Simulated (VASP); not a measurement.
Computed with PBE GGA, VASP's PBE PAW potentials (set 64) (plane waves; VASP).

The input files of a VASP run:

**INCAR**
```
LWAVE = .TRUE.
SIGMA = 0.05   ! width (eV)
EDIFF = 1E-5   ! SCF stop (eV)
ALGO = Normal   ! blocked Davidson
SYSTEM = CaF2(110) slab
DIPOL = 0.5 0.5 0.5
ISMEAR = 0   ! Gaussian
LREAL = Auto
NELM = 100   ! most electronic steps
GGA = PE   ! PBE
NELMIN = 4
ENCUT = 450
ISIF = 2   ! forces and stress, cell fixed
PREC = Normal
LASPH = .TRUE.   ! aspherical one-centre terms
LDIPOL = .TRUE.
NSW = 50
EDIFFG = -0.03   ! ionic stop
LCHARG = .FALSE.
IDIPOL = 3
IBRION = 2   ! conjugate gradients
```

File POSCAR:
```
CaF2(110) slab
1.0
  3.9035619896   0.0000000000   0.0000000000
  0.0000000000   5.5204703434   0.0000000000
  0.0000000000   0.0000000000  26.8768132858
Ca F
6 12
Cartesian
  0.0000000000   0.0000000000   8.5589480677
  1.9517809948   2.7602351717  10.5107422485
  0.0000000000   0.0000000000  12.4625095525
  1.9517809948   2.7602351717  14.4143037333
  0.0000000000   0.0000000000  16.3660710373
  1.9517809948   2.7602351717  18.3178652181
  1.9517809948   1.3801175859   8.5589480677
  0.0000000000   1.3801175859  10.5107422485
  0.0000000000   4.1403527576  10.5107422485
  1.9517809948   4.1403527576   8.5589480677
  1.9517809948   1.3801175859  12.4625095525
  0.0000000000   1.3801175859  14.4143037333
  0.0000000000   4.1403527576  14.4143037333
  1.9517809948   4.1403527576  12.4625095525
  1.9517809948   1.3801175859  16.3660710373
  0.0000000000   1.3801175859  18.3178652181
  0.0000000000   4.1403527576  18.3178652181
  1.9517809948   4.1403527576  16.3660710373
```

File KPOINTS:
```
Regular mesh
0
Gamma
  5 4 1
```

POTCAR, in this order: Ca_sv F (PBE.64 set). Program: vasp_std.

What VASP printed:

OUTCAR:
```
 ion  position               nearest neighbor table
   1  0.000  0.000  0.318-   7 2.39  10 2.39   7 2.39  10 2.39   9 2.39   8 2.39
   2  0.500  0.500  0.391-  11 2.39  14 2.39   8 2.39   9 2.39   8 2.39   9 2.39   7 2.39  10 2.39
  LATTYP: Found a simple orthorhombic cell.
 ALAT       =     3.9035619896
 B/A-ratio  =     1.4142135716
 C/A-ratio  =     6.8852021199
 Subroutine PRICEL returns:
 Original cell was already a primitive cell.
 Subroutine GETGRP returns: Found  8 space group operations
The static configuration has the point symmetry C_2v.
 The point group associated with its full space group is D_2h.
The dynamic configuration has the point symmetry C_2v.
 Subroutine INISYM returns: Found  8 space group operations
 Subroutine IBZKPT returns following result:
 Found      9 irreducible k-points:

 Following reciprocal coordinates:
            Coordinates               Weight
  0.000000  0.000000  0.000000      1.000000
  0.200000  0.000000  0.000000      2.000000
  0.400000  0.000000  0.000000      2.000000
  0.000000  0.250000  0.000000      2.000000
  0.200000  0.250000  0.000000      4.000000
  0.400000  0.250000  0.000000      4.000000
  0.000000  0.500000  0.000000      1.000000
  0.200000  0.500000  0.000000      2.000000
  0.400000  0.500000  0.000000      2.000000
   k-points           NKPTS =      9   k-points in BZ     NKDIM =      9   number of bands    NBANDS=     86
   number of dos      NEDOS =    301   number of ions     NIONS =     18
   total plane-waves  NPLWV =  84000
   dimension x,y,z NGX =    20 NGY =   30 NGZ =  140
   dimension x,y,z NGXF=    40 NGYF=   60 NGZF=  280
   ions per type =               6  12
   PREC   = normal    normal or accurate (medium, high low for compatibility)
   ISTART =      0    job   : 0-new  1-cont  2-samecut
   ICHARG =      2    charge: 1-file 2-atom 10-const
   ISPIN  =      1    spin polarized calculation?
   LNONCOLLINEAR =      F non collinear calculations
   LSORBIT =      F    spin-orbit coupling
...
```

File OSZICAR:
```
...
DAV:   1    -0.102233118557E+03   -0.64104E-01   -0.53322E+01  1548   0.326E+01    0.176E+00
DAV:   2    -0.102389379137E+03   -0.15626E+00   -0.19105E+00  1728   0.556E+00    0.899E-01
DAV:   3    -0.102383350481E+03    0.60287E-02   -0.41146E-02  2352   0.101E+00    0.461E-01
DAV:   4    -0.102380547523E+03    0.28030E-02   -0.12758E-02  2072   0.845E-01    0.131E-01
DAV:   5    -0.102380839819E+03   -0.29230E-03   -0.45988E-03  2024   0.329E-01    0.636E-02
DAV:   6    -0.102381068748E+03   -0.22893E-03   -0.95142E-04  2136   0.122E-01    0.337E-02
DAV:   7    -0.102381192515E+03   -0.12377E-03   -0.22844E-04  1976   0.120E-01    0.209E-02
DAV:   8    -0.102381667502E+03   -0.47499E-03   -0.50125E-04  1760   0.203E-01    0.139E-02
DAV:   9    -0.102381846400E+03   -0.17890E-03   -0.32820E-04  1824   0.712E-02    0.177E-02
DAV:  10    -0.102381963488E+03   -0.11709E-03   -0.92611E-05  1640   0.407E-02    0.133E-02
DAV:  11    -0.102382088792E+03   -0.12530E-03   -0.28287E-05  1250   0.355E-02    0.617E-03
DAV:  12    -0.102382153395E+03   -0.64604E-04   -0.41655E-05  1458   0.266E-02    0.102E-02
DAV:  13    -0.102382179166E+03   -0.25771E-04   -0.85629E-06  1082   0.218E-02    0.374E-03
DAV:  14    -0.102382206236E+03   -0.27070E-04   -0.18693E-05  1184   0.232E-02    0.477E-03
DAV:  15    -0.102382206943E+03   -0.70730E-06   -0.21801E-06  1106   0.644E-03
   2 F= -.10238221E+03 E0= -.10238221E+03  d E =-.213190E+00
       N       E                     dE             d eps       ncg     rms          rms(c)
DAV:   1    -0.102300000134E+03    0.82206E-01   -0.57242E+01  1548   0.334E+01    0.182E+00
DAV:   2    -0.102467852299E+03   -0.16785E+00   -0.20544E+00  1694   0.584E+00    0.919E-01
DAV:   3    -0.102461293947E+03    0.65584E-02   -0.44648E-02  2400   0.107E+00    0.470E-01
DAV:   4    -0.102458283518E+03    0.30104E-02   -0.12917E-02  2144   0.914E-01    0.134E-01
DAV:   5    -0.102458474799E+03   -0.19128E-03   -0.47048E-03  2088   0.380E-01    0.543E-02
DAV:   6    -0.102458692428E+03   -0.21763E-03   -0.80040E-04  2272   0.127E-01    0.276E-02
DAV:   7    -0.102458947471E+03   -0.25504E-03   -0.33518E-04  1784   0.182E-01    0.169E-02
DAV:   8    -0.102459311348E+03   -0.36388E-03   -0.49880E-04  1816   0.157E-01    0.158E-02
DAV:   9    -0.102459497235E+03   -0.18589E-03   -0.18366E-04  1952   0.565E-02    0.111E-02
DAV:  10    -0.102459639437E+03   -0.14220E-03   -0.33841E-05  1288   0.247E-02    0.936E-03
DAV:  11    -0.102459700861E+03   -0.61424E-04   -0.19848E-05  1320   0.243E-02    0.434E-03
DAV:  12    -0.102459737419E+03   -0.36557E-04   -0.97480E-06  1112   0.134E-02    0.604E-03
DAV:  13    -0.102459760328E+03   -0.22909E-04   -0.49615E-06  1136   0.157E-02    0.248E-03
DAV:  14    -0.102459780168E+03   -0.19839E-04   -0.12089E-05  1122   0.205E-02    0.523E-03
DAV:  15    -0.102459780213E+03   -0.45937E-07   -0.26463E-06  1152   0.937E-03
   3 F= -.10245978E+03 E0= -.10245978E+03  d E =-.290764E+00
       N       E                     dE             d eps       ncg     rms          rms(c)
DAV:   1    -0.102468751124E+03   -0.89710E-02   -0.18463E+01  1548   0.196E+01    0.105E+00
DAV:   2    -0.102506435875E+03   -0.37685E-01   -0.52255E-01  1744   0.326E+00    0.488E-01
DAV:   3    -0.102505198004E+03    0.12379E-02   -0.16464E-02  2344   0.552E-01    0.225E-01
DAV:   4    -0.102503838937E+03    0.13591E-02   -0.20021E-03  2160   0.394E-01    0.658E-02
DAV:   5    -0.102503522420E+03    0.31652E-03   -0.11864E-03  2040   0.253E-01    0.288E-02
DAV:   6    -0.102503381139E+03    0.14128E-03   -0.41069E-04  2400   0.166E-01    0.233E-02
DAV:   7    -0.102503319507E+03    0.61632E-04   -0.13607E-04  2000   0.103E-01    0.160E-02
DAV:   8    -0.102503299562E+03    0.19945E-04   -0.57453E-05  1712   0.757E-02    0.619E-03
DAV:   9    -0.102503306082E+03   -0.65196E-05   -0.56300E-05  1696   0.416E-02
   4 F= -.10250331E+03 E0= -.10250331E+03  d E =-.435259E-01
       N       E                     dE             d eps       ncg     rms          rms(c)
DAV:   1    -0.102495061127E+03    0.82384E-02   -0.97921E+00  1548   0.141E+01    0.759E-01
DAV:   2    -0.102514709685E+03   -0.19649E-01   -0.27348E-01  1760   0.235E+00    0.355E-01
DAV:   3    -0.102514049899E+03    0.65979E-03   -0.86918E-03  2320   0.400E-01    0.164E-01
DAV:   4    -0.102513311649E+03    0.73825E-03   -0.93247E-04  2032   0.278E-01    0.469E-02
DAV:   5    -0.102513147350E+03    0.16430E-03   -0.67002E-04  2144   0.180E-01    0.209E-02
DAV:   6    -0.102513062854E+03    0.84496E-04   -0.19180E-04  2248   0.126E-01    0.164E-02
DAV:   7    -0.102513027408E+03    0.35446E-04   -0.78655E-05  1832   0.861E-02    0.110E-02
DAV:   8    -0.102513026001E+03    0.14076E-05   -0.50552E-05  1720   0.471E-02
   5 F= -.10251303E+03 E0= -.10251303E+03  d E =-.532458E-01
       N       E                     dE             d eps       ncg     rms          rms(c)
DAV:   1    -0.102512232108E+03    0.79530E-03   -0.56817E+00  1548   0.110E+01    0.585E-01
DAV:   2    -0.102524547361E+03   -0.12315E-01   -0.16272E-01  1746   0.184E+00    0.273E-01
DAV:   3    -0.102524183694E+03    0.36367E-03   -0.47073E-03  2264   0.285E-01    0.125E-01
DAV:   4    -0.102523932429E+03    0.25127E-03   -0.64836E-04  2058   0.195E-01    0.309E-02
DAV:   5    -0.102523918987E+03    0.13442E-04   -0.31065E-04  2032   0.107E-01    0.152E-02
DAV:   6    -0.102523913349E+03    0.56383E-05   -0.53503E-05  1840   0.376E-02
   6 F= -.10252391E+03 E0= -.10252391E+03  d E =-.108873E-01
       N       E                     dE             d eps       ncg     rms          rms(c)
DAV:   1    -0.102512261861E+03    0.11657E-01   -0.64206E+00  1548   0.117E+01    0.623E-01
DAV:   2    -0.102526381640E+03   -0.14120E-01   -0.18631E-01  1772   0.197E+00    0.289E-01
DAV:   3    -0.102525999059E+03    0.38258E-03   -0.53516E-03  2264   0.311E-01    0.133E-01
DAV:   4    -0.102525715041E+03    0.28402E-03   -0.72572E-04  2120   0.223E-01    0.335E-02
DAV:   5    -0.102525711431E+03    0.36107E-05   -0.39978E-04  2066   0.130E-01    0.167E-02
DAV:   6    -0.102525710429E+03    0.10014E-05   -0.76363E-05  2040   0.504E-02
   7 F= -.10252571E+03 E0= -.10252571E+03  d E =-.126844E-01
       N       E                     dE             d eps       ncg     rms          rms(c)
DAV:   1    -0.102525287663E+03    0.42377E-03   -0.41396E-01  1548   0.299E+00    0.162E-01
DAV:   2    -0.102526206135E+03   -0.91847E-03   -0.12105E-02  1764   0.501E-01    0.767E-02
DAV:   3    -0.102526179543E+03    0.26592E-04   -0.33727E-04  2248   0.753E-02    0.347E-02
DAV:   4    -0.102526168142E+03    0.11400E-04   -0.45615E-05  1574   0.505E-02    0.851E-03
DAV:   5    -0.102526169846E+03   -0.17038E-05   -0.15658E-05  1122   0.249E-02
   8 F= -.10252617E+03 E0= -.10252617E+03  d E =-.131438E-01
       N       E                     dE             d eps       ncg     rms          rms(c)
DAV:   1    -0.102526079781E+03    0.88361E-04   -0.53465E-02  1554   0.108E+00    0.568E-02
DAV:   2    -0.102526198377E+03   -0.11860E-03   -0.15730E-03  1762   0.182E-01    0.256E-02
DAV:   3    -0.102526194385E+03    0.39913E-05   -0.41719E-05  1578   0.304E-02    0.117E-02
DAV:   4    -0.102526192244E+03    0.21415E-05   -0.82044E-06  1084   0.263E-02
   9 F= -.10252619E+03 E0= -.10252619E+03  d E =-.131662E-01
       N       E                     dE             d eps       ncg     rms          rms(c)
DAV:   1    -0.102525984090E+03    0.21029E-03   -0.41046E-01  1548   0.275E+00    0.967E-02
DAV:   2    -0.102526865699E+03   -0.88161E-03   -0.96403E-03  1706   0.419E-01    0.465E-02
DAV:   3    -0.102526845334E+03    0.20365E-04   -0.18916E-04  2416   0.549E-02    0.289E-02
DAV:   4    -0.102526817661E+03    0.27673E-04   -0.63180E-05  1496   0.695E-02    0.669E-03
DAV:   5    -0.102526819529E+03   -0.18681E-05   -0.38888E-05  1568   0.304E-02
  10 F= -.10252682E+03 E0= -.10252682E+03  d E =-.627285E-03
```

### OUTCAR
```
------------------------ aborting loop because EDIFF is reached ----------------------------------------
  FORCE on cell =-STRESS in cart. coord.  units (eV):
  Direction    XX          YY          ZZ          XY          YZ          ZX
  --------------------------------------------------------------------------------------
  Total       -8.7026273     -2.3286383     -4.1821703      0.0000000      0.0000000      0.0000000
  in kB      -24.0738767     -6.4416583    -11.5690410      0.0000000      0.0000000      0.0000000
  external PRESSURE =     -14.0281920 kB  Pullay stress =       0.0000000 kB
  volume of cell :      579.18
      direct lattice vectors                 reciprocal lattice vectors
     3.903561990  0.000000000  0.000000000     0.256176283  0.000000000  0.000000000
     0.000000000  5.520470343  0.000000000     0.000000000  0.181143986  0.000000000
     0.000000000  0.000000000 26.876813286     0.000000000  0.000000000  0.037206792
 POSITION                                       TOTAL-FORCE (eV/Angst)
 -----------------------------------------------------------------------------------
      0.00000      0.00000      8.72109         0.000000      0.000000      0.024018
      1.95178      2.76024     10.39863         0.000000      0.000000      0.012014
      0.00000      0.00000     12.50828         0.000000      0.000000      0.002266
      1.95178      2.76024     14.36853         0.000000      0.000000     -0.002266
      0.00000      0.00000     16.47818         0.000000      0.000000     -0.012014
      1.95178      2.76024     18.15573         0.000000      0.000000     -0.024018
      1.95178      1.30758      8.53611         0.000000      0.009403      0.016367
      0.00000      1.38719     10.52051         0.000000     -0.006447      0.012025
      0.00000      4.13328     10.52051         0.000000      0.006447      0.012025
      1.95178      4.21289      8.53611         0.000000     -0.009403      0.016367
      1.95178      1.38186     12.44593         0.000000     -0.011287      0.004241
      0.00000      1.37838     14.43088        -0.000000      0.011287     -0.004241
      3.90356      4.14209     14.43088         0.000000     -0.011287     -0.004241
      1.95178      4.13861     12.44593         0.000000      0.011287      0.004241
      1.95178      1.37305     16.35630         0.000000      0.006447     -0.012025
      0.00000      1.45266     18.34071         0.000000     -0.009403     -0.016367
      0.00000      4.06781     18.34071         0.000000      0.009403     -0.016367
      1.95178      4.14742     16.35630         0.000000     -0.006447     -0.012025
 -----------------------------------------------------------------------------------
    total drift:                                0.000000      0.000000      0.000000
  FREE ENERGIE OF THE ION-ELECTRON SYSTEM (eV)
  ---------------------------------------------------
  free  energy   TOTEN  =      -102.5268195292 eV

  energy  without entropy=     -102.5268195292  energy(sigma->0) =     -102.52681953

 reached required accuracy - stopping structural energy minimisation
```
(Selected blocks of OUTCAR.)

### CONTCAR
```
CaF2(110) slab
   1.00000000000000
     3.9035619896000000    0.0000000000000000    0.0000000000000000
     0.0000000000000000    5.5204703434000004    0.0000000000000000
     0.0000000000000000    0.0000000000000000   26.8768132858000008
  Ca              F
     6    12
Direct
     0.0000000000000000    0.0000000000000000    0.3244837155214280
     0.5000000000000000    0.5000000000000000    0.3868997754738614
     0.0000000000000000    0.0000000000000000    0.4653930328070114
     0.5000000000000000    0.5000000000000000    0.5346069671929884
     0.0000000000000000    0.0000000000000000    0.6131002245261385
     0.5000000000000000    0.5000000000000000    0.6755162844785719
     0.5000000000000000    0.2368599374232015    0.3176011740108459
     0.0000000000000000    0.2512806123892112    0.3914345010717815
     0.0000000000000000    0.7487193876107888    0.3914345010717815
     0.5000000000000000    0.7631400625767985    0.3176011740108459
     0.5000000000000000    0.2503153376776101    0.4630731530792704
     0.0000000000000000    0.2496846623223899    0.5369268469207297
     1.0000000000000000    0.7503153376776102    0.5369268469207297
     0.5000000000000000    0.7496846623223898    0.4630731530792704
     0.5000000000000000    0.2487193876107888    0.6085654989282184
     0.0000000000000000    0.2631400625767985    0.6823988259891544
     0.0000000000000000    0.7368599374232015    0.6823988259891544
     0.5000000000000000    0.7512806123892112    0.6085654989282184
```

OUTCAR:
```
 val. band max:       -4.0827418275   @ k =   0.0000   0.0000   0.0000

 cond. band min:       1.6071034755   @ k =   0.0000   0.0000   0.0000


 Fermi energy:        -3.7655668118

 k-point     1 :       0.0000    0.0000    0.0000
  band No.  band energies     occupation
      1     -41.1620      2.00000
      2     -41.1620      2.00000
      3     -40.8291      2.00000
      4     -40.8240      2.00000
      5     -40.8099      2.00000
      6     -40.7942      2.00000
      7     -24.8053      2.00000
      8     -24.7956      2.00000
      9     -24.7482      2.00000
     10     -24.7094      2.00000
     11     -24.4159      2.00000
     12     -24.2892      2.00000
     13     -24.1932      2.00000
     14     -23.8446      2.00000
     15     -23.8149      2.00000
     16     -23.8028      2.00000
     17     -23.6246      2.00000
     18     -23.6179      2.00000
     19     -22.1407      2.00000
     20     -22.1173      2.00000
     21     -22.0691      2.00000
     22     -22.0690      2.00000
     23     -21.9225      2.00000
     24     -21.9120      2.00000
     25     -21.8522      2.00000
     26     -21.8423      2.00000
     27     -21.8117      2.00000
     28     -21.7714      2.00000
     29     -21.7360      2.00000
     30     -21.6932      2.00000
     31     -21.6923      2.00000
     32     -21.5690      2.00000
     33     -21.5220      2.00000
     34     -21.5182      2.00000
     35     -21.3546      2.00000
     36     -21.2081      2.00000
     37      -7.2017      2.00000
     38      -7.0456      2.00000
     39      -6.6808      2.00000
     40      -6.5970      2.00000
     41      -6.5716      2.00000
     42      -6.5293      2.00000
     43      -6.4261      2.00000
     44      -6.3662      2.00000
     45      -6.3063      2.00000
     46      -6.2230      2.00000
     47      -6.2227      2.00000
     48      -6.1867      2.00000
     49      -6.1300      2.00000
     50      -6.1093      2.00000
     51      -5.9141      2.00000
...
```

At this cut-off the stress carries a Pulay error, which pulls relaxed volumes low.

The cell is a thin slab with vacuum, built from CaF2 (fluorite): (110) face.
